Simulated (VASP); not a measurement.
Output of a VASP run:

OSZICAR:
```
       N       E                     dE             d eps       ncg     rms          rms(c)
DAV:   1     0.434018207357E+02    0.43402E+02   -0.56973E+03   320   0.116E+03
DAV:   2    -0.183734814161E+01   -0.45239E+02   -0.42170E+02   402   0.190E+02
DAV:   3    -0.790969430569E+01   -0.60723E+01   -0.60550E+01   588   0.555E+01
DAV:   4    -0.821482823620E+01   -0.30513E+00   -0.30482E+00   432   0.139E+01
DAV:   5    -0.822437941347E+01   -0.95512E-02   -0.95505E-02   528   0.207E+00    0.263E+00
DAV:   6    -0.794623056272E+01    0.27815E+00   -0.67093E-01   352   0.366E+00    0.146E+00
DAV:   7    -0.793873814499E+01    0.74924E-02   -0.25261E-01   418   0.266E+00    0.749E-01
DAV:   8    -0.794433473270E+01   -0.55966E-02   -0.33143E-02   340   0.174E+00    0.238E-01
DAV:   9    -0.794387508256E+01    0.45965E-03   -0.29581E-03   488   0.304E-01    0.115E-01
DAV:  10    -0.794374992414E+01    0.12516E-03   -0.48294E-04   342   0.227E-01    0.501E-02
DAV:  11    -0.794374847403E+01    0.14501E-05   -0.25022E-05   416   0.426E-02    0.174E-02
DAV:  12    -0.794374992438E+01   -0.14503E-05   -0.16753E-05   368   0.231E-02    0.680E-03
DAV:  13    -0.794374908642E+01    0.83795E-06   -0.31071E-06   390   0.993E-03
   1 F= -.79437491E+01 E0= -.79437491E+01  d E =-.794375E+01
```

### OUTCAR
```
------------------------ aborting loop because EDIFF is reached ----------------------------------------
  FORCE on cell =-STRESS in cart. coord.  units (eV):
  Direction    XX          YY          ZZ          XY          YZ          ZX
  --------------------------------------------------------------------------------------
  Total       -0.0046297     -0.0046297     -0.0046297      0.0000000     -0.0000000      0.0000000
  in kB       -0.1315159     -0.1315159     -0.1315159      0.0000000     -0.0000000      0.0000000
  external PRESSURE =      -0.1315159 kB  Pullay stress =       0.0000000 kB
  volume of cell :       56.40
      direct lattice vectors                 reciprocal lattice vectors
     0.000000000  3.043805851  3.043805851    -0.164268033  0.164268033  0.164268033
     3.043805851  0.000000000  3.043805851     0.164268033 -0.164268033  0.164268033
     3.043805851  3.043805851  0.000000000     0.164268033  0.164268033 -0.164268033
 POSITION                                       TOTAL-FORCE (eV/Angst)
 -----------------------------------------------------------------------------------
      1.52190      1.52190      1.52190        -0.000000     -0.000000      0.000000
      4.56571      4.56571      4.56571         0.000000      0.000000     -0.000000
      0.00000      0.00000      0.00000        -0.000000     -0.000000      0.000000
 -----------------------------------------------------------------------------------
    total drift:                                0.000000     -0.000000      0.000000
  FREE ENERGIE OF THE ION-ELECTRON SYSTEM (eV)
  ---------------------------------------------------
  free  energy   TOTEN  =        -7.9437490864 eV

  energy  without entropy=       -7.9437490864  energy(sigma->0) =       -7.94374909

 reached required accuracy - stopping structural energy minimisation
```
(Selected blocks of OUTCAR.)

File POSCAR:
```
Li2Se
1
   -0.0000000000     3.0438058514     3.0438058514
    3.0438058514    -0.0000000000     3.0438058514
    3.0438058514     3.0438058514     0.0000000000
Li Se
2 1
Direct
  0.2500000000   0.2500000000   0.2500000000
  0.7500000000   0.7500000000   0.7500000000
  0.0000000000   0.0000000000   0.0000000000
```

Problem. Reconstruct the remaining input files.

Solution. One answer among several that fit: the input of the run itself, vdW-DF2, plane waves, VASP's PBE PAW potentials (set 64).

### INCAR
```
SYSTEM = Li2Se
PREC = Accurate; ENCUT = 520; LREAL = .FALSE.
LASPH = .TRUE.
EDIFF = 1E-6; NELM = 100; ALGO = Normal
LMAXMIX = 4
ISMEAR = 0; SIGMA = 0.05
GGA = ML; LUSE_VDW = .TRUE.; AGGAC = 0.0
ZAB_VDW = -1.8867
IBRION = 2; NSW = 60; ISIF = 3
EDIFFG = -0.02
LWAVE = .FALSE.; LCHARG = .FALSE.
```

KPOINTS:
```
Automatic mesh
0
Gamma
6 6 6
0 0 0
```

POTCAR, in this order: Li_sv Se (PBE.64 set). Program: vasp_std.

The compound is Li2Se in the antifluorite structure. It was relaxed first. The start is the result of an earlier pass.
